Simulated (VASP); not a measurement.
# Gd2SO2 (P-3m1) in VASP: notebook

The runs below take Gd2SO2 through single point, with LDA+U.

Everything below comes from runs of VASP 6.6.1. Logs are shortened: lines on timing, memory, paths and dates and some standing lists are left out, and cuts for length are marked.

## (1) The cell of the first run

Symmetry: P-3m1, No. 164, trigonal system. The conventional cell has a = 3.874 Å, b = 3.874 Å, c = 6.598 Å, α = 90.00°, β = 90.00°, γ = 120.00°. Within 3.1 Å of Gd (site symmetry 3m) lie 4 O at 2.31 Å and 3 S at 2.90 Å. O (site symmetry 3m) has 4 Gd at 2.31 Å and 3 O at 2.82 Å within 3.1 Å. S (site symmetry -3m) has 6 Gd at 2.90 Å and 6 O at 3.31 Å and 6 S at 3.87 Å within 3.9 Å.

## (2) Single point, LDA+U, collinear spin, ferromagnetic start

INCAR

```
ALGO = Normal
EDIFF = 1E-7
ENCUT = 520
GGA = CA
ISIF = 2
ISMEAR = 0
ISPIN = 2
LASPH = True
LCHARG = True
LDAU = True
LDAUJ = 0 0 0
LDAUL = 3 -1 -1
LDAUPRINT = 1
LDAUTYPE = 2
LDAUU = 6 0 0
LELF = True
LMAXMIX = 6
LORBIT = 11
LREAL = False
LVHAR = True
LWAVE = False
MAGMOM = 7 7 0 0 0
NBANDS = 39
NELM = 150
PREC = Accurate
SIGMA = 0.05
```

KPOINTS

```
k-points
0
Gamma
  6 6 3
```

POSCAR

```
Gd2SO2
1.0
    3.8735225400      0.0000000000      0.0000000000
   -1.9367612700      3.3545689200      0.0000000000
    0.0000000000      0.0000000000      6.5975458700
Gd O S
2 2 1
Direct
    0.3333333333      0.6666666667      0.2800000000
    0.6666666667      0.3333333333      0.7200000000
    0.3333333333      0.6666666667      0.6300000000
    0.6666666667      0.3333333333      0.3700000000
    0.0000000000      0.0000000000      0.0000000000
```

Potentials or basis: VASP PAW PBE potentials, release 64 (Gd, O, S).

The run is started by

```
$ cat potpaw_PBE.64/Gd/POTCAR potpaw_PBE.64/O/POTCAR potpaw_PBE.64/S/POTCAR > POTCAR
$ mpirun -np 1 vasp_std > vasp.out
```

OUTCAR:

```text
EDIFF = 1E-7
   ENCUT = 520
   GGA = CA
   ISIF = 2
   ISMEAR = 0
   ISPIN = 2
   LASPH = True
   LORBIT = 11
   LREAL = False
   NELM = 150
   PREC = Accurate

 ion  position               nearest neighbor table
   1  0.333  0.667  0.280-   3 2.31   4 2.31   4 2.31   4 2.31   5 2.90   5 2.90   5 2.90
   2  0.667  0.333  0.720-   4 2.31   3 2.31   3 2.31   3 2.31   5 2.90   5 2.90   5 2.90
   3  0.333  0.667  0.630-   1 2.31   2 2.31   2 2.31   2 2.31
   4  0.667  0.333  0.370-   2 2.31   1 2.31   1 2.31   1 2.31
   5  0.000  0.000  0.000-   1 2.90   2 2.90   2 2.90   1 2.90   2 2.90   1 2.90

  LATTYP: Found a hexagonal cell.
 ALAT       =     3.8735225400
 C/A-ratio  =     1.7032418947

  Lattice vectors:

 A1 = (   3.8735225400,   0.0000000000,   0.0000000000)
 A2 = (  -1.9367612700,   3.3545689200,   0.0000000000)
 A3 = (   0.0000000000,   0.0000000000,   6.5975458700)

Analysis of symmetry for initial positions (statically):
=====================================================================
 Subroutine PRICEL returns:
 Original cell was already a primitive cell.

 Routine SETGRP: Setting up the symmetry group for a
 hexagonal supercell.

 Subroutine GETGRP returns: Found 12 space group operations
 (whereof 12 operations were pure point group operations)
 out of a pool of 24 trial point group operations.

The static configuration has the point symmetry D_3d.

Analysis of symmetry for dynamics (positions and initial velocities):
=====================================================================
 Subroutine PRICEL returns:
 Original cell was already a primitive cell.

 Routine SETGRP: Setting up the symmetry group for a
 hexagonal supercell.

 Subroutine GETGRP returns: Found 12 space group operations
 (whereof 12 operations were pure point group operations)
 out of a pool of 24 trial point group operations.

The dynamic configuration has the point symmetry D_3d.

Analysis of structural, dynamic, and magnetic symmetry:
=====================================================================
 Subroutine PRICEL returns:
 Original cell was already a primitive cell.

 Routine SETGRP: Setting up the symmetry group for a
 hexagonal supercell.

 Subroutine GETGRP returns: Found 12 space group operations
 (whereof 12 operations were pure point group operations)
 out of a pool of 24 trial point group operations.

The overall configuration has the point symmetry D_3d.

 Subroutine INISYM returns: Found 12 space group operations
 (whereof 12 operations are pure point group operations),
 and found     1 'primitive' translations

----------------------------------------------------------------------------------------

                                     Primitive cell

  volume of cell :      85.7285

  direct lattice vectors                    reciprocal lattice vectors
     3.873522540  0.000000000  0.000000000     0.258162948  0.149050448  0.000000000
    -1.936761270  3.354568920  0.000000000     0.000000000  0.298100896  0.000000000
     0.000000000  0.000000000  6.597545870     0.000000000  0.000000000  0.151571512

  length of vectors
     3.873522540  3.873522538  6.597545870     0.298100896  0.298100896  0.151571512

  position of ions in fractional coordinates (direct lattice)
     0.333333333  0.666666667  0.280000000
     0.666666667  0.333333333  0.720000000
     0.333333333  0.666666667  0.630000000
     0.666666667  0.333333333  0.370000000
[... 152 lines left out ...]
  o =  0.9925  v =  0.0000  0.0000  0.0000 -0.0000 -0.0000 -0.0000 -1.0000  0.0000  0.0000  0.0000  0.0000  0.0000  0.0000  0.0000      0.0000  0.0000  0.0000  0.0000  0.0000  0.0000  0.0000  0.0000  0.0000  0.0000  0.0000  0.0000  0.0000  0.0000
  o =  0.9928  v = -0.0000  0.0000  0.9137  0.0000 -0.0000 -0.4065  0.0000  0.0000  0.0000  0.0000  0.0000  0.0000  0.0000  0.0000      0.0000  0.0000  0.0000  0.0000  0.0000  0.0000  0.0000  0.0000  0.0000  0.0000  0.0000  0.0000  0.0000  0.0000
  o =  0.9928  v = -0.0000 -0.4065  0.0000  0.0000  0.9137 -0.0000 -0.0000  0.0000  0.0000  0.0000  0.0000  0.0000  0.0000  0.0000      0.0000  0.0000  0.0000  0.0000  0.0000  0.0000  0.0000  0.0000  0.0000  0.0000  0.0000  0.0000  0.0000  0.0000
  o =  0.9963  v = -0.6180 -0.0000  0.0000 -0.7861  0.0000  0.0000  0.0000  0.0000  0.0000  0.0000  0.0000  0.0000  0.0000  0.0000      0.0000  0.0000  0.0000  0.0000  0.0000  0.0000  0.0000  0.0000  0.0000  0.0000  0.0000  0.0000  0.0000  0.0000

atom =   2  type =  1  l = 3

 onsite density matrix

spin component  1

  0.9936  0.0000 -0.0000  0.0021 -0.0000 -0.0000 -0.0000
  0.0000  0.9923  0.0000 -0.0000 -0.0002 -0.0000  0.0000
 -0.0000  0.0000  0.9927 -0.0000  0.0000 -0.0002  0.0000
  0.0021 -0.0000 -0.0000  0.9947 -0.0000 -0.0000  0.0000
 -0.0000 -0.0002  0.0000 -0.0000  0.9927 -0.0000 -0.0000
 -0.0000 -0.0000 -0.0002 -0.0000 -0.0000  0.9923  0.0000
 -0.0000  0.0000  0.0000  0.0000 -0.0000  0.0000  0.9925

spin component  2

  0.0109 -0.0000 -0.0000  0.0051 -0.0000 -0.0000  0.0000
 -0.0000  0.0066  0.0000  0.0000 -0.0006  0.0000  0.0000
 -0.0000  0.0000  0.0069 -0.0000  0.0000 -0.0006  0.0000
  0.0051  0.0000 -0.0000  0.0116  0.0000 -0.0000  0.0000
 -0.0000 -0.0006  0.0000  0.0000  0.0069 -0.0000 -0.0000
 -0.0000  0.0000 -0.0006 -0.0000 -0.0000  0.0066 -0.0000
  0.0000  0.0000  0.0000  0.0000 -0.0000 -0.0000  0.0056

 occupancies and eigenvectors

  o =  0.0056  v =  0.0000  0.0000  0.0000  0.0000  0.0000  0.0000  0.0000 -0.0000 -0.0000 -0.0000  0.0000 -0.0000 -0.0000 -1.0000      0.0000  0.0000  0.0000  0.0000  0.0000  0.0000  0.0000  0.0000  0.0000  0.0000  0.0000  0.0000  0.0000  0.0000
  o =  0.0061  v =  0.0000  0.0000  0.0000  0.0000  0.0000  0.0000  0.0000  0.7284  0.0000 -0.0000 -0.6851  0.0000 -0.0000 -0.0000      0.0000  0.0000  0.0000  0.0000  0.0000  0.0000  0.0000  0.0000  0.0000  0.0000  0.0000  0.0000  0.0000  0.0000
  o =  0.0061  v =  0.0000  0.0000  0.0000  0.0000  0.0000  0.0000  0.0000  0.0000 -0.0000  0.6033 -0.0000 -0.0000  0.7975  0.0000      0.0000  0.0000  0.0000  0.0000  0.0000  0.0000  0.0000  0.0000  0.0000  0.0000  0.0000  0.0000  0.0000  0.0000
  o =  0.0061  v =  0.0000  0.0000  0.0000  0.0000  0.0000  0.0000  0.0000 -0.0000 -0.7975 -0.0000  0.0000 -0.6033 -0.0000  0.0000      0.0000  0.0000  0.0000  0.0000  0.0000  0.0000  0.0000  0.0000  0.0000  0.0000  0.0000  0.0000  0.0000  0.0000
  o =  0.0073  v =  0.0000  0.0000  0.0000  0.0000  0.0000  0.0000  0.0000  0.0000 -0.0000 -0.7975 -0.0000  0.0000  0.6033 -0.0000      0.0000  0.0000  0.0000  0.0000  0.0000  0.0000  0.0000  0.0000  0.0000  0.0000  0.0000  0.0000  0.0000  0.0000
  o =  0.0073  v =  0.0000  0.0000  0.0000  0.0000  0.0000  0.0000  0.0000 -0.0000 -0.6033  0.0000  0.0000  0.7975 -0.0000 -0.0000      0.0000  0.0000  0.0000  0.0000  0.0000  0.0000  0.0000  0.0000  0.0000  0.0000  0.0000  0.0000  0.0000  0.0000
  o =  0.0164  v =  0.0000  0.0000  0.0000  0.0000  0.0000  0.0000  0.0000 -0.6851 -0.0000  0.0000 -0.7284  0.0000  0.0000 -0.0000      0.0000  0.0000  0.0000  0.0000  0.0000  0.0000  0.0000  0.0000  0.0000  0.0000  0.0000  0.0000  0.0000  0.0000
  o =  0.9920  v = -0.7861  0.0000  0.0000  0.6180  0.0000  0.0000 -0.0000  0.0000  0.0000  0.0000  0.0000  0.0000  0.0000  0.0000      0.0000  0.0000  0.0000  0.0000  0.0000  0.0000  0.0000  0.0000  0.0000  0.0000  0.0000  0.0000  0.0000  0.0000
  o =  0.9922  v =  0.0000 -0.0000  0.4065 -0.0000 -0.0000  0.9137 -0.0000  0.0000  0.0000  0.0000  0.0000  0.0000  0.0000  0.0000      0.0000  0.0000  0.0000  0.0000  0.0000  0.0000  0.0000  0.0000  0.0000  0.0000  0.0000  0.0000  0.0000  0.0000
  o =  0.9922  v = -0.0000 -0.9137 -0.0000  0.0000 -0.4065 -0.0000 -0.0000  0.0000  0.0000  0.0000  0.0000  0.0000  0.0000  0.0000      0.0000  0.0000  0.0000  0.0000  0.0000  0.0000  0.0000  0.0000  0.0000  0.0000  0.0000  0.0000  0.0000  0.0000
  o =  0.9925  v = -0.0000 -0.0000 -0.0000  0.0000  0.0000  0.0000  1.0000  0.0000  0.0000  0.0000  0.0000  0.0000  0.0000  0.0000      0.0000  0.0000  0.0000  0.0000  0.0000  0.0000  0.0000  0.0000  0.0000  0.0000  0.0000  0.0000  0.0000  0.0000
  o =  0.9928  v =  0.0000 -0.0000 -0.9137 -0.0000  0.0000  0.4065 -0.0000  0.0000  0.0000  0.0000  0.0000  0.0000  0.0000  0.0000      0.0000  0.0000  0.0000  0.0000  0.0000  0.0000  0.0000  0.0000  0.0000  0.0000  0.0000  0.0000  0.0000  0.0000
  o =  0.9928  v = -0.0000 -0.4065  0.0000  0.0000  0.9137 -0.0000 -0.0000  0.0000  0.0000  0.0000  0.0000  0.0000  0.0000  0.0000      0.0000  0.0000  0.0000  0.0000  0.0000  0.0000  0.0000  0.0000  0.0000  0.0000  0.0000  0.0000  0.0000  0.0000
  o =  0.9963  v = -0.6180  0.0000  0.0000 -0.7861 -0.0000  0.0000  0.0000  0.0000  0.0000  0.0000  0.0000  0.0000  0.0000  0.0000      0.0000  0.0000  0.0000  0.0000  0.0000  0.0000  0.0000  0.0000  0.0000  0.0000  0.0000  0.0000  0.0000  0.0000

 number of electron      53.9999984 magnetization      13.9999990

 Free energy of the ion-electron system (eV)
  ---------------------------------------------------
  ext. energy  EPLUGINS =         0.00000000
  ---------------------------------------------------
  free energy    TOTEN  =       -54.97615484 eV

  energy without entropy =      -54.97615484  energy(sigma->0) =      -54.97615484

 E-fermi :   2.9284     XC(G=0): -11.1390

 val. band max:        2.5972168138   @ k =   0.0000   0.0000   0.3333
 cond. band min:       5.2764532909   @ k =   0.3333   0.3333   0.0000
 fundamental gap:      2.6792364771
 Fermi energy:         2.9284048628

 spin component 1

 k-point     1 :       0.0000    0.0000    0.0000
  band No.  band energies     occupation
      1     -40.3780      1.00000
      2     -40.3383      1.00000
      3     -18.6068      1.00000
      4     -17.8640      1.00000
      5     -17.8640      1.00000
      6     -17.7815      1.00000
[... 703 lines left out ...]
     38       8.1474      0.00000
     39       8.9367      0.00000
 Fermi energy:         2.9284048628

 spin component 2

 k-point     1 :       0.0000    0.0000    0.0000
  band No.  band energies     occupation
      1     -37.5291      1.00000
      2     -37.4754      1.00000
      3     -16.9992      1.00000
      4     -15.8068      1.00000
      5     -15.8068      1.00000
      6     -15.7161      1.00000
[... 703 lines left out ...]
     38       8.9293      0.00000
     39       9.7766      0.00000

------------------------ aborting loop because EDIFF is reached ----------------------------------------

  FORCE on cell =-STRESS in cart. coord.  units (eV):
  Direction    XX          YY          ZZ          XY          YZ          ZX
  --------------------------------------------------------------------------------------
  -------------------------------------------------------------------------------------
  Total       -3.3395949     -3.3395949     -2.4302318      0.0000000      0.0000000     -0.0000000
  in kB      -62.4135882    -62.4135882    -45.4185275      0.0000000      0.0000000     -0.0000000
  external PRESSURE =     -56.7485680 kB  Pullay stress =       0.0000000 kB

 VOLUME and BASIS-vectors are now :
 -----------------------------------------------------------------------------
  energy-cutoff  :      520.00
  volume of cell :       85.73
      direct lattice vectors                 reciprocal lattice vectors
     3.873522540  0.000000000  0.000000000     0.258162948  0.149050448  0.000000000
    -1.936761270  3.354568920  0.000000000     0.000000000  0.298100896  0.000000000
     0.000000000  0.000000000  6.597545870     0.000000000  0.000000000  0.151571512

 POSITION                                       TOTAL-FORCE (eV/Angst)
 -----------------------------------------------------------------------------------
     -0.00000      2.23638      1.84731        -0.000000     -0.000000      0.318427
      1.93676      1.11819      4.75023         0.000000      0.000000     -0.318427
     -0.00000      2.23638      4.15645         0.000000     -0.000000     -0.011803
      1.93676      1.11819      2.44109         0.000000      0.000000      0.011803
      0.00000      0.00000      0.00000         0.000000      0.000000      0.000000
 -----------------------------------------------------------------------------------
    total drift:                               -0.000000      0.000000      0.000000

  FREE ENERGIE OF THE ION-ELECTRON SYSTEM (eV)
  ---------------------------------------------------
  free  energy   TOTEN  =       -54.9761548387 eV

  energy  without entropy=      -54.9761548387  energy(sigma->0) =      -54.97615484

 total charge

# of ion       s       p       d       f       tot
--------------------------------------------------
    1        2.024   5.620   0.491   6.997  15.132
    2        2.024   5.620   0.491   6.997  15.132
    3        1.547   3.452   0.000   0.000   4.999
    4        1.547   3.452   0.000   0.000   4.999
    5        1.305   2.454   0.000   0.000   3.759
--------------------------------------------------
tot          8.448  20.596   0.981  13.995  44.020

 magnetization (x)

# of ion       s       p       d       f       tot
--------------------------------------------------
    1       -0.003  -0.065   0.040   6.891   6.863
    2       -0.003  -0.065   0.040   6.891   6.863
    3       -0.003  -0.029   0.000   0.000  -0.032
    4       -0.003  -0.029   0.000   0.000  -0.032
    5       -0.003  -0.023   0.000   0.000  -0.025
--------------------------------------------------
tot         -0.016  -0.211   0.081  13.782  13.636
```

It took 3.1 min on 1 thread of Intel Xeon 6975P-C (Granite Rapids), shared host; peak memory 0.25 GiB.

Results:

| Quantity | Value |
| --- | --- |
| Free energy | -54.9762 eV |
| Pressure | -5.7 GPa |
| Largest force | 0.318 eV/Å |
| Band gap on the k mesh | 2.68 eV (least direct gap 3.06 eV) |
| Net moment | 14.00 μB per cell |
| Site moments | Gd +6.86; O -0.03; S -0.03 μB |
| Valence electrons inside the program's atomic spheres | Gd 15.13; O 5.00; S 3.76 |

Forces in eV/Å, atoms in the order of the input:
```
Gd   0.000  0.000  0.318
Gd   0.000  0.000 -0.318
O    0.000  0.000 -0.012
O    0.000  0.000  0.012
S    0.000  0.000  0.000
```

Stress tensor (GPa, compression positive):
```
-6.24  0.00  0.00
 0.00 -6.24  0.00
 0.00  0.00 -4.54
```

Levels at points of the mesh, in eV from the valence-band top:
Spin up:
```
           k point  band 32  band 33  band 34  band 35  band 36  band 37
(0.00, 0.00, 0.00)    -0.23    -0.08    -0.08     3.08     3.93     3.93
(0.50, 0.00, 0.00)    -1.42    -0.93    -0.90     3.12     5.01     5.45
```
Spin down:
```csv
k point,band 18,band 19,band 20,band 21,band 22,band 23
"(0.00, 0.00, 0.00)",-0.36,-0.19,-0.19,2.98,4.38,4.38
"(0.50, 0.00, 0.00)",-1.50,-0.99,-0.91,3.23,4.44,4.92
```

Eigenvalues of the final occupation matrices:
| site | spin | trace | eigenvalues |
| --- | --- | --- | --- |
| site 1 f | 1 | 6.95 | 0.99 0.99 0.99 0.99 0.99 0.99 1.00 |
| site 1 f | 2 | 0.06 | 0.01 0.01 0.01 0.01 0.01 0.01 0.02 |
| site 2 f | 1 | 6.95 | 0.99 0.99 0.99 0.99 0.99 0.99 1.00 |
| site 2 f | 2 | 0.06 | 0.01 0.01 0.01 0.01 0.01 0.01 0.02 |

Caveat: the cell stands under tension; the PAW data sets were made with another functional, which shifts forces and pressure a little; spin-orbit coupling is left out, which moves the levels of the heavy elements.

(Part 1 of 2 ends here.)
